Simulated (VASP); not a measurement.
Calculation: PBE GGA, VASP's PBE PAW potentials (set 64) (plane waves; VASP).

VASP input:

**KPOINTS**
```
Automatic mesh
0
Gamma
6 6 6
0 0 0
```

**POSCAR**
```
MgO
1
    0.0000000000     2.0970000000     2.0970000000
    2.0970000000     0.0000000000     2.0970000000
    2.0970000000     2.0970000000     0.0000000000
Mg O
1 1
Direct
  0.0000000000   0.0000000000   0.0000000000
  0.5000000000   0.5000000000   0.5000000000
```

### INCAR
```
# general
SYSTEM  =  MgO
PREC    =  Normal
ENCUT   =  500
LREAL   =  .FALSE.
LASPH   =  .TRUE.

# electronic loop
EDIFF   =  1E-8
NELM    =  100
ALGO    =  Normal

# smearing
ISMEAR  =  0
SIGMA   =  0.01

# functional
GGA     =  PE

# output
LWAVE   =  .TRUE.
LCHARG  =  .FALSE.
```

POTCAR, in this order: Mg_sv_GW O_GW_new (PBE.64 set). Program: vasp_std.

The resulting files:

**OSZICAR**
```
       N       E                     dE             d eps       ncg     rms          rms(c)
DAV:   1     0.126360173540E+03    0.12636E+03   -0.97039E+03   456   0.256E+03
DAV:   2    -0.192143351288E+02   -0.14557E+03   -0.13492E+03   516   0.672E+02
DAV:   3    -0.273220838736E+02   -0.81077E+01   -0.80358E+01   540   0.134E+02
DAV:   4    -0.274755940656E+02   -0.15351E+00   -0.15329E+00   444   0.213E+01
DAV:   5    -0.274808994735E+02   -0.53054E-02   -0.53052E-02   576   0.414E+00    0.206E+01
DAV:   6    -0.260548809232E+02    0.14260E+01   -0.34257E+00   620   0.346E+01    0.185E+01
DAV:   7    -0.260230602269E+02    0.31821E-01   -0.84749E-02   456   0.437E+00    0.121E+01
DAV:   8    -0.260084262469E+02    0.14634E-01   -0.47227E-02   476   0.575E+00    0.151E+00
DAV:   9    -0.260071781920E+02    0.12481E-02   -0.29975E-03   620   0.110E+00    0.398E-01
DAV:  10    -0.260072758524E+02   -0.97660E-04   -0.97118E-05   444   0.185E-01    0.432E-02
DAV:  11    -0.260072748507E+02    0.10017E-05   -0.84781E-06   624   0.473E-02    0.469E-03
DAV:  12    -0.260072758263E+02   -0.97560E-06   -0.50820E-07   488   0.248E-02    0.192E-03
DAV:  13    -0.260072759867E+02   -0.16039E-06   -0.93677E-08   608   0.875E-03    0.995E-04
DAV:  14    -0.260072759802E+02    0.64369E-08   -0.75986E-09   312   0.198E-03
   1 F= -.26007276E+02 E0= -.26007276E+02  d E =-.108097E-84
```

**OUTCAR**
```
------------------------ aborting loop because EDIFF is reached ----------------------------------------
  FORCE on cell =-STRESS in cart. coord.  units (eV):
  Direction    XX          YY          ZZ          XY          YZ          ZX
  --------------------------------------------------------------------------------------
  Total        0.4614855      0.4614855      0.4614855      0.0000000      0.0000000     -0.0000000
  in kB       40.0906747     40.0906747     40.0906747      0.0000000      0.0000000     -0.0000000
  external PRESSURE =      40.0906747 kB  Pullay stress =       0.0000000 kB
  volume of cell :       18.44
      direct lattice vectors                 reciprocal lattice vectors
     0.000000000  2.097000000  2.097000000    -0.238435861  0.238435861  0.238435861
     2.097000000  0.000000000  2.097000000     0.238435861 -0.238435861  0.238435861
     2.097000000  2.097000000  0.000000000     0.238435861  0.238435861 -0.238435861
  FREE ENERGIE OF THE ION-ELECTRON SYSTEM (eV)
  ---------------------------------------------------
  free  energy   TOTEN  =       -26.0072759802 eV

  energy  without entropy=      -26.0072759802  energy(sigma->0) =      -26.00727598
```
(Selected blocks of OUTCAR.)

The structure comes from a computed database's MgO entry (Fm-3m); how it stands against other phases isn't given here. The cell was not relaxed at this level. The k-mesh is coarse (spacing up to 0.43 per Å, 2π included), so the numbers may not be converged in it.
